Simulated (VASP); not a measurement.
# YbFe2Ge2 (I4/mmm) in VASP: further runs, part 2 of 2

VASP 6.6.1. Earlier steps stand in the parts before.

### Step 4. Single point, r2SCAN+U

Contents of POSCAR:

```
YbFe2Ge2
1.0
    0.0000000000      3.8927952600      0.0000000000
    3.8927952600      0.0000000000      0.0000000000
    1.9463971300      1.9463971300     -5.1597539200
Ge Yb Fe
2 1 2
Direct
    0.3750000000      0.3750000000      0.2500000000
    0.6250000000      0.6250000000      0.7500000000
    0.0000000000      0.0000000000      0.0000000000
    0.7500000000      0.2500000000      0.5000000000
    0.2500000000      0.7500000000      0.5000000000
```

Contents of INCAR.step1:

```
SYSTEM = YbFe2Ge2
PREC = Accurate ; ENCUT = 520
ISMEAR = -1 ; SIGMA = 0.022
LREAL = .FALSE. ; LASPH = .TRUE.
NELM = 150 ; LMAXMIX = 6
LDAU = .TRUE. ; LDAUTYPE = 2
LDAUL = -1 -1 2 ; LDAUU = 0 0 1
LDAUJ = 0 0 0 ; NBANDS = 42
GGA = PE ; ALGO = Normal
EDIFF = 1E-4 ; LWAVE = .TRUE.
LCHARG = .FALSE.
```

Contents of INCAR.step2:

```
SYSTEM = YbFe2Ge2
PREC = Accurate ; ENCUT = 520
EDIFF = 1E-7 ; ISMEAR = -1
SIGMA = 0.022 ; LREAL = .FALSE.
LASPH = .TRUE. ; NELM = 150
ALGO = Normal ; ISIF = 2
LWAVE = .FALSE. ; LCHARG = .FALSE.
LMAXMIX = 6 ; LDAU = .TRUE.
LDAUTYPE = 2 ; LDAUL = -1 -1 2
LDAUU = 0 0 1 ; LDAUJ = 0 0 0
LDAUPRINT = 1 ; METAGGA = R2SCAN
LMIXTAU = .TRUE. ; NBANDS = 42
ISTART = 1
```

Contents of KPOINTS:

```
Automatic mesh
0
G
  5 5 5
  0 0 0
```

Potentials or basis: VASP PAW PBE potentials, release 64 (Ge_d, Yb, Fe).

Started as:

```
$ cat potpaw_PBE.64/Ge_d/POTCAR potpaw_PBE.64/Yb/POTCAR potpaw_PBE.64/Fe/POTCAR > POTCAR
$ cp INCAR.step1 INCAR
$ mpirun -np 1 vasp_std > vasp.out
$ cp INCAR.step2 INCAR
$ mpirun -np 1 vasp_std > vasp.out
```

OUTCAR:

```text
SYSTEM = YbFe2Ge2
   PREC = Accurate
   ENCUT = 520
   EDIFF = 1E-7
   ISMEAR = -1
   LREAL = .FALSE.
   LASPH = .TRUE.
   NELM = 150
   ISIF = 2
   METAGGA = R2SCAN
   ISTART = 1

 ion  position               nearest neighbor table
   1  0.375  0.375  0.250-   4 2.34   5 2.34   5 2.34   4 2.34   2 2.58   3 3.04   3 3.04   3 3.04
                             3 3.04
   2  0.625  0.625  0.750-   4 2.34   5 2.34   5 2.34   4 2.34   1 2.58   3 3.04   3 3.04   3 3.04
                             3 3.04
   3  0.000  0.000  0.000-   1 3.04   2 3.04   2 3.04   2 3.04   1 3.04   1 3.04   2 3.04   1 3.04
                             5 3.23   4 3.23   5 3.23   4 3.23   4 3.23   5 3.23   5 3.23   4 3.23
   4  0.750  0.250  0.500-   1 2.34   2 2.34   1 2.34   2 2.34   5 2.75   5 2.75   5 2.75   5 2.75
                             3 3.23   3 3.23   3 3.23   3 3.23
   5  0.250  0.750  0.500-   1 2.34   2 2.34   1 2.34   2 2.34   4 2.75   4 2.75   4 2.75   4 2.75
                             3 3.23   3 3.23   3 3.23   3 3.23

  LATTYP: Found a body centered tetragonal cell.
 ALAT       =     3.8927952600
 C/A-ratio  =     2.6509248884

  Lattice vectors:

 A1 = (  -1.9463971300,   1.9463981300,   5.1597539200)
 A2 = (   1.9463981300,  -1.9463971300,   5.1597539200)
 A3 = (   1.9463971300,   1.9463971300,  -5.1597539200)

Analysis of symmetry for initial positions (statically):
=====================================================================
 Subroutine PRICEL returns:
 Original cell was already a primitive cell.

 Routine SETGRP: Setting up the symmetry group for a
 body centered tetragonal supercell.

 Subroutine GETGRP returns: Found 16 space group operations
 (whereof 16 operations were pure point group operations)
 out of a pool of 16 trial point group operations.

The static configuration has the point symmetry D_4h.

Analysis of symmetry for dynamics (positions and initial velocities):
=====================================================================
 Subroutine PRICEL returns:
 Original cell was already a primitive cell.

 Routine SETGRP: Setting up the symmetry group for a
 body centered tetragonal supercell.

 Subroutine GETGRP returns: Found 16 space group operations
 (whereof 16 operations were pure point group operations)
 out of a pool of 16 trial point group operations.

The dynamic configuration has the point symmetry D_4h.

 Subroutine INISYM returns: Found 16 space group operations
 (whereof 16 operations are pure point group operations),
 and found     1 'primitive' translations

----------------------------------------------------------------------------------------

                                     Primitive cell

  volume of cell :      78.1902

  direct lattice vectors                    reciprocal lattice vectors
     0.000000000  3.892795260  0.000000000     0.000000000  0.256884818  0.096903821
     3.892795260  0.000000000  0.000000000     0.256884818  0.000000000  0.096903821
[... 154 lines left out ...]
  o =  0.7082  v = -0.0000 -0.0000 -1.0000 -0.0000 -0.0000  0.0000  0.0000  0.0000  0.0000  0.0000      0.0000  0.0000  0.0000  0.0000  0.0000  0.0000  0.0000  0.0000  0.0000  0.0000
  o =  0.7082  v =  0.0000  0.0000  0.0000  0.0000  0.0000 -0.0000 -0.0000 -1.0000 -0.0000 -0.0000      0.0000  0.0000  0.0000  0.0000  0.0000  0.0000  0.0000  0.0000  0.0000  0.0000
  o =  0.7923  v =  0.0000  0.0000  0.0000  0.0000  0.0000  0.0000 -0.0000 -0.0000  0.0000  1.0000      0.0000  0.0000  0.0000  0.0000  0.0000  0.0000  0.0000  0.0000  0.0000  0.0000
  o =  0.7923  v =  0.0000 -0.0000 -0.0000  0.0000  1.0000  0.0000  0.0000  0.0000  0.0000  0.0000      0.0000  0.0000  0.0000  0.0000  0.0000  0.0000  0.0000  0.0000  0.0000  0.0000

atom =   5  type =  3  l = 2

 onsite density matrix

spin component  1

  0.5377  0.0000  0.0000  0.0000  0.0000
  0.0000  0.6012  0.0000  0.0000 -0.0000
  0.0000  0.0000  0.7082  0.0000 -0.0000
  0.0000  0.0000  0.0000  0.6012  0.0000
  0.0000 -0.0000 -0.0000  0.0000  0.7923

spin component  2

  0.5377  0.0000  0.0000  0.0000  0.0000
  0.0000  0.6012  0.0000  0.0000 -0.0000
  0.0000  0.0000  0.7082  0.0000 -0.0000
  0.0000  0.0000  0.0000  0.6012  0.0000
  0.0000 -0.0000 -0.0000  0.0000  0.7923

 occupancies and eigenvectors

  o =  0.5377  v =  1.0000 -0.0000  0.0000 -0.0000 -0.0000  0.0000  0.0000  0.0000  0.0000  0.0000      0.0000  0.0000  0.0000  0.0000  0.0000  0.0000  0.0000  0.0000  0.0000  0.0000
  o =  0.5377  v =  0.0000  0.0000  0.0000  0.0000  0.0000  1.0000 -0.0000  0.0000 -0.0000 -0.0000      0.0000  0.0000  0.0000  0.0000  0.0000  0.0000  0.0000  0.0000  0.0000  0.0000
  o =  0.6012  v = -0.0000  0.7071  0.0000 -0.7071  0.0000  0.0000  0.0000  0.0000  0.0000  0.0000      0.0000  0.0000  0.0000  0.0000  0.0000  0.0000  0.0000  0.0000  0.0000  0.0000
  o =  0.6012  v =  0.0000  0.0000  0.0000  0.0000  0.0000 -0.0000  0.7071  0.0000 -0.7071  0.0000      0.0000  0.0000  0.0000  0.0000  0.0000  0.0000  0.0000  0.0000  0.0000  0.0000
  o =  0.6012  v = -0.0000 -0.7071  0.0000 -0.7071 -0.0000  0.0000  0.0000  0.0000  0.0000  0.0000      0.0000  0.0000  0.0000  0.0000  0.0000  0.0000  0.0000  0.0000  0.0000  0.0000
  o =  0.6012  v =  0.0000  0.0000  0.0000  0.0000  0.0000 -0.0000 -0.7071  0.0000 -0.7071 -0.0000      0.0000  0.0000  0.0000  0.0000  0.0000  0.0000  0.0000  0.0000  0.0000  0.0000
  o =  0.7082  v = -0.0000 -0.0000 -1.0000 -0.0000 -0.0000  0.0000  0.0000  0.0000  0.0000  0.0000      0.0000  0.0000  0.0000  0.0000  0.0000  0.0000  0.0000  0.0000  0.0000  0.0000
  o =  0.7082  v =  0.0000  0.0000  0.0000  0.0000  0.0000 -0.0000 -0.0000 -1.0000 -0.0000 -0.0000      0.0000  0.0000  0.0000  0.0000  0.0000  0.0000  0.0000  0.0000  0.0000  0.0000
  o =  0.7923  v =  0.0000  0.0000  0.0000  0.0000  0.0000  0.0000 -0.0000 -0.0000  0.0000  1.0000      0.0000  0.0000  0.0000  0.0000  0.0000  0.0000  0.0000  0.0000  0.0000  0.0000
  o =  0.7923  v =  0.0000 -0.0000 -0.0000  0.0000  1.0000  0.0000  0.0000  0.0000  0.0000  0.0000      0.0000  0.0000  0.0000  0.0000  0.0000  0.0000  0.0000  0.0000  0.0000  0.0000

 number of electron      67.9999972 magnetization

 Free energy of the ion-electron system (eV)
  ---------------------------------------------------
  ext. energy  EPLUGINS =         0.00000000
  ---------------------------------------------------
  free energy    TOTEN  =       -90.64862324 eV

  energy without entropy =      -90.63321650  energy(sigma->0) =      -90.64091987

 E-fermi :   5.5218     XC(G=0): -13.1898

 val. band max:        5.5215945540   @ k =  -0.2000  -0.2000   0.2000
 cond. band min:       5.5243429226   @ k =  -0.4000   0.4000   0.0000
 fundamental gap:      0.0027483686
 Fermi energy:         5.5218143310

 k-point     1 :       0.0000    0.0000    0.0000
  band No.  band energies     occupation
      1     -47.4179      2.00000
      2     -19.2087      2.00000
      3     -19.2087      2.00000
      4     -19.1379      2.00000
      5     -19.1112      2.00000
      6     -19.0194      2.00000
[... 799 lines left out ...]
     41       9.9261      0.00000
     42      10.2509      0.00000

------------------------ aborting loop because EDIFF is reached ----------------------------------------

  FORCE on cell =-STRESS in cart. coord.  units (eV):
  Direction    XX          YY          ZZ          XY          YZ          ZX
  --------------------------------------------------------------------------------------
  -------------------------------------------------------------------------------------
  Total        0.3908247      0.3908247     -2.1167978     -0.0000000     -0.0000002     -0.0000002
  in kB        8.0083034      8.0083034    -43.3748352     -0.0000000     -0.0000042     -0.0000042
  external PRESSURE =      -9.1194095 kB  Pullay stress =       0.0000000 kB

 VOLUME and BASIS-vectors are now :
 -----------------------------------------------------------------------------
  energy-cutoff  :      520.00
  volume of cell :       78.19
      direct lattice vectors                 reciprocal lattice vectors
     0.000000000  3.892795260  0.000000000     0.000000000  0.256884818  0.096903821
     3.892795260  0.000000000  0.000000000     0.256884818  0.000000000  0.096903821
     1.946397130  1.946397130 -5.159753920     0.000000000  0.000000000 -0.193807692

 POSITION                                       TOTAL-FORCE (eV/Angst)
 -----------------------------------------------------------------------------------
      1.94640      1.94640     -1.28994        -0.000000     -0.000000     -0.866152
      3.89279      3.89279     -3.86982         0.000000      0.000000      0.866152
      0.00000      0.00000      0.00000        -0.000000     -0.000000      0.000000
      1.94640      3.89280     -2.57988        -0.000000     -0.000000      0.000000
      3.89280      1.94640     -2.57988         0.000000      0.000000      0.000000
 -----------------------------------------------------------------------------------
    total drift:                                0.000000     -0.000000     -0.000000

  FREE ENERGIE OF THE ION-ELECTRON SYSTEM (eV)
  ---------------------------------------------------
  free  energy   TOTEN  =       -90.6486232402 eV

  energy  without entropy=      -90.6332165013  energy(sigma->0) =      -90.64091987
```

Run time: 12 min. Hardware: 1 thread of Intel Xeon Platinum 8259CL at 2.50GHz (Skylake/Cascade Lake), shared host; peak memory 0.25 GiB.

Results:

```yaml
Free_energy: -90.6486 eV
Pressure: -0.9 GPa
Largest_force: 0.866 eV/Å
Band_gap_on_the_k_mesh: zero (bands 34 and 35 overlap by 0.62 eV)
```

Forces on the atoms (eV/Å):
```
Ge   0.000  0.000 -0.866
Ge   0.000  0.000  0.866
Yb   0.000  0.000  0.000
Fe   0.000  0.000  0.000
Fe   0.000  0.000  0.000
```

Eigenvalues of the final occupation matrices:
| site | spin | trace | eigenvalues |
| --- | --- | --- | --- |
| site 4 d | 1 | 3.24 | 0.54 0.60 0.60 0.71 0.79 |
| site 4 d | 2 | 3.24 | 0.54 0.60 0.60 0.71 0.79 |
| site 5 d | 1 | 3.24 | 0.54 0.60 0.60 0.71 0.79 |
| site 5 d | 2 | 3.24 | 0.54 0.60 0.60 0.71 0.79 |

Caveat: the PAW data sets were made with another functional, which shifts forces and pressure a little; spin-orbit coupling is left out, which moves the levels of the heavy elements; the run has no spin polarisation; U without spin polarisation on a metal has little footing. Spin polarisation is off, so any magnetic state and its effect on volume and gap are missing.
